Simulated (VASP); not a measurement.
Method: PBE GGA, VASP's PBE PAW potentials (set 64) (plane waves; VASP).

VASP ran on this input.

### INCAR
```
SYSTEM = AlB2
PREC = Accurate
ENCUT = 600
EDIFF = 1E-7
NELM = 100
ALGO = Normal
LREAL = .FALSE.
LASPH = .TRUE.
ISMEAR = 1
SIGMA = 0.1
GGA = PE
LWAVE = .FALSE.
LCHARG = .FALSE.
ISIF = 3
IBRION = 2
NSW = 40
EDIFFG = -0.01
PSTRESS = 10
```

File KPOINTS:
```
Automatic mesh
0
Gamma
12 12 8
0 0 0
```

### POSCAR
```
AlB2
1
    1.5014532883    -2.6005929165     0.0000000000
    1.5014532883     2.6005929165    -0.0000000000
    0.0000000000    -0.0000000000     3.2859090152
Al B
1 2
Direct
  0.0000000000   0.0000000000   0.0000000000
  0.3333330000   0.6666670000   0.5000000000
  0.6666670000   0.3333330000   0.5000000000
```

POTCAR, in this order: Al B (PBE.64 set). Program: vasp_std.

Output of the run:

### OSZICAR
```
       N       E                     dE             d eps       ncg     rms          rms(c)
DAV:   1     0.880385326750E+01    0.88039E+01   -0.42613E+03  1544   0.993E+02
DAV:   2    -0.183602459018E+02   -0.27164E+02   -0.25992E+02  2112   0.134E+02
DAV:   3    -0.188466811035E+02   -0.48644E+00   -0.45731E+00  2024   0.193E+01
DAV:   4    -0.188479189363E+02   -0.12378E-02   -0.12374E-02  2368   0.889E-01
DAV:   5    -0.188479207699E+02   -0.18336E-05   -0.18327E-05  2088   0.229E-02    0.551E+00
DAV:   6    -0.174834947703E+02    0.13644E+01   -0.30035E+00  1760   0.102E+01    0.257E+00
DAV:   7    -0.172891888560E+02    0.19431E+00   -0.96943E-01  1960   0.580E+00    0.893E-01
DAV:   8    -0.172868849604E+02    0.23039E-02   -0.14082E-02  1704   0.134E+00    0.173E-01
DAV:   9    -0.172867237633E+02    0.16120E-03   -0.12153E-03  2136   0.221E-01    0.700E-02
DAV:  10    -0.172867256484E+02   -0.18852E-05   -0.29459E-05  1928   0.508E-02    0.196E-02
DAV:  11    -0.172867263199E+02   -0.67147E-06   -0.13647E-06  2216   0.119E-02    0.410E-03
DAV:  12    -0.172867262710E+02    0.48937E-07   -0.10934E-08  1408   0.119E-03
   1 F= -.17126564E+02 E0= -.17126552E+02  d E =-.171266E+02
```

File OUTCAR:
```
------------------------ aborting loop because EDIFF is reached ----------------------------------------
  FORCE on cell =-STRESS in cart. coord.  units (eV):
  Direction    XX          YY          ZZ          XY          YZ          ZX
  --------------------------------------------------------------------------------------
  Total        0.1807232      0.1807231      0.1377380     -0.0000000      0.0000000      0.0000000
  in kB       11.2837838     11.2837798      8.5999216     -0.0000000      0.0000000      0.0000000
  external PRESSURE =       0.3891617 kB  Pullay stress =      10.0000000 kB
  volume of cell :       25.66
      direct lattice vectors                 reciprocal lattice vectors
     1.501453288 -2.600592917  0.000000000     0.333010693 -0.192263848  0.000000000
     1.501453288  2.600592917  0.000000000     0.333010693  0.192263848  0.000000000
     0.000000000  0.000000000  3.285909015     0.000000000  0.000000000  0.304329790
 POSITION                                       TOTAL-FORCE (eV/Angst)
 -----------------------------------------------------------------------------------
      0.00000      0.00000      0.00000         0.000000     -0.000000      0.000000
      1.50145      0.86687      1.64295        -0.000000     -0.000000      0.000000
      1.50145     -0.86687      1.64295         0.000000      0.000000      0.000000
 -----------------------------------------------------------------------------------
    total drift:                                0.000000     -0.000000      0.000000
  FREE ENERGIE OF THE ION-ELECTRON SYSTEM (eV)
  ---------------------------------------------------
  free  energy   TOTEN  =       -17.2867262710 eV

  energy  without entropy=      -17.2866903293  energy(sigma->0) =      -17.28671429
  enthalpy is  TOTEN    =       -17.1265643947 eV   P V=        0.1601618763

 reached required accuracy - stopping structural energy minimisation
```
(Selected blocks of OUTCAR.)

OUTCAR:
```
 val. band max:        9.8242591717   @ k =   0.3333   0.2500   0.1250

 cond. band min:       9.8846190414   @ k =   0.1667   0.1667   0.5000


 Fermi energy:         9.8543477196

 k-point     1 :       0.0000    0.0000    0.0000
  band No.  band energies     occupation
      1      -5.7421      2.00000
      2       4.7741      2.00000
      3       8.4544      2.00000
      4       8.4544      2.00000
      5       9.2502      2.00000
      6      13.4601      0.00000
      7      13.4602      0.00000
      8      16.9906      0.00000

 k-point     2 :       0.0833    0.0000    0.0000
  band No.  band energies     occupation
      1      -5.6119      2.00000
      2       4.9072      2.00000
      3       7.7203      2.00000
      4       8.0696      2.00000
      5       9.3607      2.00000
      6      13.3546      0.00000
      7      14.0963      0.00000
      8      17.2032      0.00000

 k-point     3 :       0.1667    0.0000    0.0000
  band No.  band energies     occupation
      1      -5.2223      2.00000
      2       5.3045      2.00000
      3       6.0561      2.00000
      4       7.2845      2.00000
      5       9.7035      2.05450
      6      12.9822      0.00000
      7      15.6164      0.00000
      8      17.4365      0.00000

 k-point     4 :       0.2500   -0.0000    0.0000
  band No.  band energies     occupation
      1      -4.5764      2.00000
      2       4.1229      2.00000
      3       5.9589      2.00000
      4       6.5107      2.00000
      5      10.2573     -0.00000
      6      12.5226      0.00000
      7      15.5940      0.00000
      8      17.2321      0.00000

 k-point     5 :       0.3333   -0.0000    0.0000
  band No.  band energies     occupation
      1      -3.6794      2.00000
      2       2.2098      2.00000
      3       5.9079      2.00000
      4       6.8479      2.00000
      5      10.9402     -0.00000
      6      12.2155      0.00000
      7      13.6546      0.00000
...
```

The compound is AlB2 in the AlB2 type structure. It was relaxed first under an external pressure of 1 GPa. The electron count is odd and the run is not spin-polarised, which forces a metal.
